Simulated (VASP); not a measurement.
Input:

```
CELL_PARAMETERS angstrom
      2.95313     0.00000     0.00000
     -1.47656     2.55748     0.00000
      0.00000     0.00000     2.87591
ATOMIC_POSITIONS crystal
  Nb 0.66667 0.33333 0.50000
  N  0.33333 0.66667 0.00000
```

Level of theory: r2SCAN meta-GGA, VASP's PBE PAW potentials (set 64) (plane waves; VASP). Numerical set-up: 520 eV cut-off, 16×16×14 Γ-centred mesh, tetrahedra with Blöchl corrections, potentials Nb_sv N.

### Question
Tabulate the total density of states (states/eV per cell) against energy (eV; zero at the valence-band maximum or, without a gap, the Fermi level).

### Answer

```json
[
 {"E (eV)": "-9.98", "DOS (states/eV)": "0.00"},
 {"E (eV)": "-9.38", "DOS (states/eV)": "0.00"},
 {"E (eV)": "-8.90", "DOS (states/eV)": "0.00"},
 {"E (eV)": "-8.30", "DOS (states/eV)": "0.00"},
 {"E (eV)": "-7.70", "DOS (states/eV)": "0.13"},
 {"E (eV)": "-7.22", "DOS (states/eV)": "1.29"},
 {"E (eV)": "-6.62", "DOS (states/eV)": "1.53"},
 {"E (eV)": "-6.02", "DOS (states/eV)": "0.92"},
 {"E (eV)": "-5.54", "DOS (states/eV)": "1.01"},
 {"E (eV)": "-4.94", "DOS (states/eV)": "2.15"},
 {"E (eV)": "-4.34", "DOS (states/eV)": "2.00"},
 {"E (eV)": "-3.86", "DOS (states/eV)": "1.88"},
 {"E (eV)": "-3.26", "DOS (states/eV)": "0.17"},
 {"E (eV)": "-2.66", "DOS (states/eV)": "0.43"},
 {"E (eV)": "-2.18", "DOS (states/eV)": "0.50"},
 {"E (eV)": "-1.58", "DOS (states/eV)": "0.68"},
 {"E (eV)": "-0.98", "DOS (states/eV)": "0.98"},
 {"E (eV)": "-0.50", "DOS (states/eV)": "0.79"},
 {"E (eV)": "0.10", "DOS (states/eV)": "0.09"},
 {"E (eV)": "0.70", "DOS (states/eV)": "0.17"},
 {"E (eV)": "1.18", "DOS (states/eV)": "0.36"},
 {"E (eV)": "1.78", "DOS (states/eV)": "0.99"},
 {"E (eV)": "2.38", "DOS (states/eV)": "1.36"},
 {"E (eV)": "2.86", "DOS (states/eV)": "1.90"},
 {"E (eV)": "3.46", "DOS (states/eV)": "1.55"}
]
```
Within 2 eV below the Fermi level the largest weight inside VASP's projection spheres is Nb d.

The structure comes from a computed database's NbN entry (P-6m2); how it stands against other phases isn't given here. It was relaxed first.
